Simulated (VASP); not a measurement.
# Mg2CdO3 (P-4m2) in VASP: a series of runs, part 2 of 2

VASP 6.6.1.

## 3. Relaxation of cell and atoms, PBE

This run uses another cell than the first one, of 15.56 Å³/atom, 0.995 times its volume.

The input, INCAR:

```
  ALGO = Fast
  EDIFF = 1E-4
  EDIFFG = -0.08
  ENCUT = 520
  GGA = PE
  IBRION = 2
  ISIF = 3
  ISMEAR = 0
  LASPH = T
  LCHARG = F
  LREAL = F
  LWAVE = F
  NELM = 60
  NSW = 24
  PREC = Normal
  SIGMA = 0.15
```

The input, KPOINTS:

```
k-points
0
Gamma
  4 4 4
```

The input, POSCAR:

```
Mg2CdO3
1.0
   -2.5830075900      2.5830075900      3.4975113900
    2.5830075900     -2.5830075900      3.4975113900
    2.5830075900      2.5830075900     -3.4975113900
Mg Cd O
2 1 3
Direct
    0.5000000000      0.0000000000      0.5000000000
    0.0000000000      0.5000000000      0.5000000000
    0.5000000000      0.5000000000      0.0000000000
    0.7500000000      0.2500000000      0.5000000000
    0.2500000000      0.7500000000      0.5000000000
    0.0000000000      0.0000000000      0.0000000000
```

Potentials or basis: VASP PAW PBE potentials, release 64 (Mg, Cd, O).

Command:

```sh
$ cat potpaw_PBE.64/Mg/POTCAR potpaw_PBE.64/Cd/POTCAR potpaw_PBE.64/O/POTCAR > POTCAR
$ mpirun -np 1 vasp_std > vasp.out
```

OUTCAR:

```text
EDIFF = 1E-4
   EDIFFG = -0.08
   ENCUT = 520
   GGA = PE
   IBRION = 2
   ISIF = 3
   ISMEAR = 0
   LASPH = T
   LREAL = F
   NELM = 60
   NSW = 24
   PREC = Normal

 ion  position               nearest neighbor table
   1  0.500  0.000  0.500-   4 1.75   5 1.75   3 2.58   6 2.58   3 2.58   6 2.58   2 3.50   2 3.50
                             2 3.65   2 3.65   2 3.65   2 3.65
   2  0.000  0.500  0.500-   4 1.75   5 1.75   3 2.58   6 2.58   6 2.58   3 2.58   1 3.50   1 3.50
                             1 3.65   1 3.65   1 3.65   1 3.65
   3  0.500  0.500  0.000-   1 2.58   2 2.58   1 2.58   2 2.58
   4  0.750  0.250  0.500-   1 1.75   2 1.75
   5  0.250  0.750  0.500-   1 1.75   2 1.75
   6  0.000  0.000  0.000-   1 2.58   2 2.58   2 2.58   1 2.58

  LATTYP: Found a body centered tetragonal cell.
 ALAT       =     5.1660151800
 C/A-ratio  =     1.3540461141

  Lattice vectors:

 A1 = (  -2.5830075900,   2.5830075900,   3.4975113900)
 A2 = (   2.5830075900,  -2.5830075900,   3.4975113900)
 A3 = (   2.5830075900,   2.5830075900,  -3.4975113900)

[... 182 lines left out ...]
 k-point     1 :       0.0000    0.0000    0.0000
  band No.  band energies     occupation
      1     -16.2476      2.00000
      2     -15.7080      2.00000
      3     -14.7608      2.00000
      4      -8.7335      2.00000
      5      -8.4780      2.00000
      6      -8.1898      2.00000
[... 500 lines left out ...]
--------------------------------------- Ionic step        6  -------------------------------------------

 number of electron      34.0000015 magnetization

 Free energy of the ion-electron system (eV)
  ---------------------------------------------------
  ext. energy  EPLUGINS =         0.00000000
  ---------------------------------------------------
  free energy    TOTEN  =       -21.89760489 eV

  energy without entropy =      -21.79751443  energy(sigma->0) =      -21.84755966

 E-fermi :  -0.4332     XC(G=0):  -8.8342

 val. band max:       -0.4607618862   @ k =  -0.2500   0.2500   0.0000
 cond. band min:      -0.4302293374   @ k =  -0.2500   0.2500   0.2500
 fundamental gap:      0.0305325488
 Fermi energy:        -0.4332334954

 k-point     1 :       0.0000    0.0000    0.0000
  band No.  band energies     occupation
      1     -16.5256      2.00000
      2     -16.1501      2.00000
      3     -15.3881      2.00000
      4      -9.0982      2.00000
      5      -8.8743      2.00000
      6      -8.6215      2.00000
[... 334 lines left out ...]
  FREE ENERGIE OF THE ION-ELECTRON SYSTEM (eV)
  ---------------------------------------------------
  free  energy   TOTEN  =       -21.8976048867 eV

  energy  without entropy=      -21.7975144334  energy(sigma->0) =      -21.84755966

 reached required accuracy - stopping structural energy minimisation
```

OSZICAR:

```text
N       E                     dE             d eps       ncg     rms          rms(c)
DAV:   1     0.212783811957E+03    0.21278E+03   -0.16438E+04   546   0.146E+03
DAV:   2    -0.145427003505E+02   -0.22733E+03   -0.21653E+03   675   0.331E+02
DAV:   3    -0.314820703120E+02   -0.16939E+02   -0.16783E+02   581   0.938E+01
[... 59 lines left out ...]
RMM:   4    -0.218824999006E+02    0.16018E+00   -0.57423E-02   548   0.143E+00    0.948E-01
RMM:   5    -0.218990129727E+02   -0.16513E-01   -0.89384E-03   550   0.760E-01    0.492E-01
RMM:   6    -0.218977001657E+02    0.13128E-02   -0.25880E-03   545   0.396E-01    0.161E-01
RMM:   7    -0.218975807426E+02    0.11942E-03   -0.55197E-04   389   0.127E-01    0.327E-02
RMM:   8    -0.218976048867E+02   -0.24144E-04   -0.83027E-05   291   0.556E-02
   6 F= -.21897605E+02 E0= -.21847560E+02  d E =-.287795E-01
```

CONTCAR:

```text
Mg2CdO3
   1.00000000000000
    -2.6688618492193337    2.6688618492193337    3.6818574319297355
     2.6688618492193337   -2.6688618492193337    3.6818574319297355
     2.6688618492193337    2.6688618492193337   -3.6818574319297355
  Mg              Cd              O
     2     1     3
Direct
     0.5000000000000000    0.0000000000000000    0.5000000000000000
     0.0000000000000000    0.5000000000000000    0.5000000000000000
     0.5000000000000000    0.5000000000000000    0.0000000000000000
     0.7500000000000000    0.2500000000000000    0.5000000000000000
     0.2500000000000000    0.7500000000000000    0.5000000000000000
     0.0000000000000000    0.0000000000000000    0.0000000000000000

  0.00000000E+00  0.00000000E+00  0.00000000E+00
  0.00000000E+00  0.00000000E+00  0.00000000E+00
  0.00000000E+00  0.00000000E+00  0.00000000E+00
  0.00000000E+00  0.00000000E+00  0.00000000E+00
  0.00000000E+00  0.00000000E+00  0.00000000E+00
  0.00000000E+00  0.00000000E+00  0.00000000E+00
```

Run time: 70 s. Hardware: 1 thread of Intel Xeon Platinum 8259CL at 2.50GHz (Skylake/Cascade Lake), shared host; peak memory 0.17 GiB.

What came out:

* Free energy: -21.8976 eV
* Relaxed volume: 17.48 Å³/atom
* Relaxed cell: a = 5.273 Å, b = 5.273 Å, c = 5.273 Å, α = 119.18°, β = 119.18°, γ = 91.42°
* Space group after relaxing (to 0.05 Å): I4/mmm (No. 139)
* Energy gained by relaxing: 68.0 meV/atom
* Ionic steps: 6
* Pressure after relaxing: 0.1 GPa
* Band gap on the k mesh: none (metal or under the smearing width)

Step by step:
```
step  energy change (eV)  largest force (eV/Å)  pressure (GPa)  volume (Å³)
   1              0.0000                0.0000           10.47        93.34
   2             -0.1326                0.0000           -4.34       107.49
   3             -0.3790                0.0000            0.94       100.61
   4             -0.3790                0.0000            1.05       100.46
   5             -0.3960                0.0000            0.71       102.09
   6             -0.4078                0.0000            0.15       104.90
```

Final structure:
```
Mg Cd O
1.0
    -2.66886    2.66886    3.68186
     2.66886   -2.66886    3.68186
     2.66886    2.66886   -3.68186
Mg Cd O
2 1 3
Direct
  0.50000 0.00000 0.50000
  0.00000 0.50000 0.50000
  0.50000 0.50000 0.00000
  0.75000 0.25000 0.50000
  0.25000 0.75000 0.50000
  0.00000 0.00000 0.00000
```

Levels at points of the mesh, in eV from the Fermi level:
| k point | band 14 | band 15 | band 16 | band 17 | band 18 | band 19 | band 20 | band 21 |
| --- | --- | --- | --- | --- | --- | --- | --- | --- |
| (0.00, 0.00, 0.00) | -1.22 | -1.22 | -0.61 | -0.61 | -0.26 | 3.60 | 3.60 | 6.00 |
| (0.50, 0.00, 0.00) | -1.26 | -0.55 | -0.17 | -0.04 | 0.19 | 2.54 | 3.55 | 5.51 |
| (0.50, 0.50, 0.00) | -0.70 | -0.68 | -0.48 | 0.09 | 0.23 | 2.64 | 3.77 | 6.15 |
| (0.50, 0.50, 0.50) | -0.71 | -0.49 | -0.48 | -0.10 | -0.10 | 4.16 | 4.16 | 4.55 |

Caveat: the k mesh is coarse (spacing up to 0.43 Å⁻¹), so the values aren't converged; the relaxation stopped at a loose force limit of 0.08 eV/Å, so its end isn't a converged minimum.

## 4. Relaxation of cell and atoms, PBE

This run uses another cell than the first one, of 13.31 Å³/atom, 0.851 times its volume.

INCAR is that of step 3.

KPOINTS is that of step 3.

The input, POSCAR:

```
Mg2CdO3
1.0
    2.2786693300     -4.8990110300      0.0000000000
    2.2786693300      4.8990110300      0.0000000000
    0.0000000000      0.0000000000      3.5762775900
Mg Cd O
2 1 3
Direct
    0.3405000000      0.6595000000      0.5000000000
    0.6595000000      0.3405000000      0.5000000000
    0.0000000000      0.0000000000      0.0000000000
    0.5000000000      0.5000000000      0.0000000000
    0.1431000100      0.8568999900      0.5000000000
    0.8568999900      0.1431000100      0.5000000000
```

Command:

```sh
$ cat potpaw_PBE.64/Mg/POTCAR potpaw_PBE.64/Cd/POTCAR potpaw_PBE.64/O/POTCAR > POTCAR
$ mpirun -np 1 vasp_std > vasp.out
```

Run time: 83 s. Hardware: 1 thread of Intel Xeon Platinum 8259CL at 2.50GHz (Skylake/Cascade Lake), shared host; peak memory 0.17 GiB.

Results (log left out):

- Free energy: -30.1639 eV
- Relaxed volume: 12.56 Å³/atom
- Relaxed cell: a = 5.482 Å, b = 5.482 Å, c = 3.395 Å, α = 90.00°, β = 90.00°, γ = 132.37°
- Space group after relaxing (to 0.05 Å): Cmmm (No. 65)
- Energy gained by relaxing: 87.2 meV/atom
- Ionic steps: 7
- Pressure after relaxing: 0.2 GPa
- Largest force after relaxing: 0.012 eV/Å
- Band gap on the k mesh: 1.01 eV, direct

Forces on the atoms (eV/Å):
```
Mg   0.000 -0.012  0.000
Mg   0.000  0.012  0.000
Cd   0.000  0.000  0.000
O    0.000  0.000  0.000
O    0.000  0.005  0.000
O    0.000 -0.005  0.000
```

Stress tensor (GPa, compression positive):
```
 0.53  0.00  0.00
 0.00  0.36  0.00
 0.00  0.00 -0.29
```

Step by step:
| step | energy change (eV) | largest force (eV/Å) | pressure (GPa) | volume (Å³) |
| --- | --- | --- | --- | --- |
| 1 | 0.0000 | 1.5696 | -2.93 | 79.85 |
| 2 | -0.3999 | 0.6770 | -1.05 | 77.05 |
| 3 | -0.4766 | 0.1046 | 1.21 | 75.17 |
| 4 | -0.4769 | 0.1299 | 1.24 | 75.27 |
| 5 | -0.5082 | 0.1863 | -1.17 | 76.19 |
| 6 | -0.5100 | 0.2138 | -1.28 | 76.40 |
| 7 | -0.5231 | 0.0123 | 0.20 | 75.37 |

Final structure:
```cif
data_structure
_symmetry_space_group_name_H-M 'P 1'
_symmetry_Int_Tables_number 1
_cell_length_a 5.4819
_cell_length_b 5.4819
_cell_length_c 3.3950
_cell_angle_alpha 90.000
_cell_angle_beta 90.000
_cell_angle_gamma 132.372
_cell_volume 75.37
loop_
_atom_site_label
_atom_site_type_symbol
_atom_site_fract_x
_atom_site_fract_y
_atom_site_fract_z
_atom_site_occupancy
Mg1 Mg 0.35257 0.64743 0.50000 1
Mg2 Mg 0.64743 0.35257 0.50000 1
Cd1 Cd 0.00000 0.00000 0.00000 1
O1 O 0.50000 0.50000 0.00000 1
O2 O 0.15758 0.84242 0.50000 1
O3 O 0.84242 0.15758 0.50000 1
```

Levels at points of the mesh, in eV from the valence-band top:
| k point | band 13 | band 14 | band 15 | band 16 | band 17 | band 18 | band 19 | band 20 | band 21 |
| --- | --- | --- | --- | --- | --- | --- | --- | --- | --- |
| (0.00, 0.00, 0.00) | -2.81 | -1.39 | -1.36 | -1.16 | 0.00 | 1.01 | 6.31 | 7.29 | 7.48 |
| (0.50, 0.00, 0.00) | -1.82 | -1.54 | -1.39 | -0.35 | -0.25 | 4.39 | 4.86 | 5.10 | 7.84 |
| (0.50, 0.50, 0.00) | -2.57 | -2.28 | -1.27 | -0.99 | -0.49 | 3.59 | 4.03 | 5.90 | 8.11 |
| (0.00, 0.00, 0.50) | -2.98 | -2.81 | -1.80 | -1.30 | -0.73 | 5.51 | 5.73 | 6.03 | 8.43 |
| (0.50, 0.00, 0.50) | -2.64 | -2.17 | -1.93 | -0.63 | -0.21 | 4.97 | 6.39 | 6.48 | 7.70 |
| (0.50, 0.50, 0.50) | -2.43 | -2.01 | -1.98 | -1.40 | -1.36 | 5.13 | 6.41 | 7.05 | 7.46 |

Caveat: the k mesh is coarse (spacing up to 0.44 Å⁻¹), so the values aren't converged; the relaxation stopped at a loose force limit of 0.08 eV/Å, so its end isn't a converged minimum.

## 5. Relaxation of cell and atoms, PBE

This run uses another cell than the first one, of 13.28 Å³/atom, 0.849 times its volume.

INCAR is that of step 4.

KPOINTS is that of step 4.

The input, POSCAR:

```
Mg2CdO3
1.0
    5.1633761500     -2.2454190600      0.0000000000
    5.1633761500      2.2454190600      0.0000000000
   -0.0740957300      0.0000000000      3.4352280300
Mg Cd O
2 1 3
Direct
    0.6566882700      0.6566882700      0.5071920800
    0.3433117300      0.3433117300      0.4928079200
    0.0000000000      0.0000000000      0.0000000000
    0.8597577200      0.8597577200      0.4906698800
    0.5000000000      0.5000000000      0.0000000000
    0.1402422800      0.1402422800      0.5093301200
```

Command:

```sh
$ cat potpaw_PBE.64/Mg/POTCAR potpaw_PBE.64/Cd/POTCAR potpaw_PBE.64/O/POTCAR > POTCAR
$ mpirun -np 1 vasp_std > vasp.out
```

Wall time 91 s (1 thread of Intel Xeon Platinum 8259CL at 2.50GHz (Skylake/Cascade Lake), shared host); peak memory 0.19 GiB.

Results (log left out):

```
Free energy                            : -30.1658 eV
Relaxed volume                         : 12.56 Å³/atom
Relaxed cell                           : a = 5.495 Å, b = 5.495 Å, c = 3.371 Å, α = 91.19°, β = 91.19°, γ = 47.75°
Space group after relaxing (to 0.05 Å) : C2/m (No. 12)
Energy gained by relaxing              : 108.9 meV/atom
Ionic steps                            : 9
Pressure after relaxing                : -0.2 GPa
Largest force after relaxing           : 0.031 eV/Å
Band gap on the k mesh                 : 0.99 eV, direct
```

Forces on the atoms (eV/Å):
```
Mg  -0.001  0.000  0.015
Mg   0.001  0.000 -0.015
Cd   0.000  0.000  0.000
O    0.017  0.000 -0.026
O    0.000  0.000  0.000
O   -0.017  0.000  0.026
```

Stress tensor (GPa, compression positive):
```
-0.33  0.00 -0.12
 0.00 -0.29  0.00
-0.12  0.00  0.11
```

Step by step:
| step | energy change (eV) | largest force (eV/Å) | pressure (GPa) | volume (Å³) |
| --- | --- | --- | --- | --- |
| 1 | 0.0000 | 2.6678 | -3.96 | 79.66 |
| 2 | -0.5719 | 0.7810 | 0.57 | 75.89 |
| 3 | -0.5791 | 0.8383 | 1.45 | 75.38 |
| 4 | -0.6376 | 0.0605 | -1.20 | 76.22 |
| 5 | -0.6376 | 0.0545 | -0.85 | 76.24 |
| 6 | -0.6479 | 0.0624 | -0.44 | 75.55 |
| 7 | -0.6504 | 0.0920 | 1.41 | 74.45 |
| 8 | -0.6515 | 0.0849 | 0.81 | 74.88 |
| 9 | -0.6533 | 0.0307 | -0.17 | 75.34 |

Final structure:
```cif
data_structure
_symmetry_space_group_name_H-M 'P 1'
_symmetry_Int_Tables_number 1
_cell_length_a 5.4953
_cell_length_b 5.4953
_cell_length_c 3.3710
_cell_angle_alpha 91.191
_cell_angle_beta 91.191
_cell_angle_gamma 47.754
_cell_volume 75.34
loop_
_atom_site_label
_atom_site_type_symbol
_atom_site_fract_x
_atom_site_fract_y
_atom_site_fract_z
_atom_site_occupancy
Mg1 Mg 0.64740 0.64740 0.50695 1
Mg2 Mg 0.35260 0.35260 0.49305 1
Cd1 Cd 0.00000 0.00000 0.00000 1
O1 O 0.84183 0.84183 0.48855 1
O2 O 0.50000 0.50000 0.00000 1
O3 O 0.15817 0.15817 0.51145 1
```

Levels at points of the mesh, in eV from the valence-band top:
| k point | band 14 | band 15 | band 16 | band 17 | band 18 | band 19 | band 20 | band 21 |
| --- | --- | --- | --- | --- | --- | --- | --- | --- |
| (0.00, 0.00, 0.00) | -1.40 | -1.37 | -1.15 | 0.00 | 0.99 | 6.35 | 7.26 | 7.43 |
| (0.50, 0.00, 0.00) | -1.57 | -1.36 | -0.38 | -0.23 | 4.38 | 4.81 | 5.10 | 7.79 |
| (0.50, 0.50, 0.00) | -2.28 | -1.27 | -0.98 | -0.47 | 3.58 | 4.02 | 5.86 | 8.12 |
| (0.00, 0.00, 0.50) | -2.80 | -1.83 | -1.29 | -0.74 | 5.48 | 5.73 | 6.02 | 8.43 |
| (0.50, 0.00, 0.50) | -2.16 | -1.93 | -0.64 | -0.26 | 4.95 | 6.32 | 6.45 | 7.67 |
| (0.50, 0.50, 0.50) | -2.05 | -2.02 | -1.38 | -1.36 | 5.09 | 6.41 | 7.03 | 7.46 |

Caveat: the k mesh is coarse (spacing up to 0.46 Å⁻¹), so the values aren't converged; the relaxation stopped at a loose force limit of 0.08 eV/Å, so its end isn't a converged minimum.
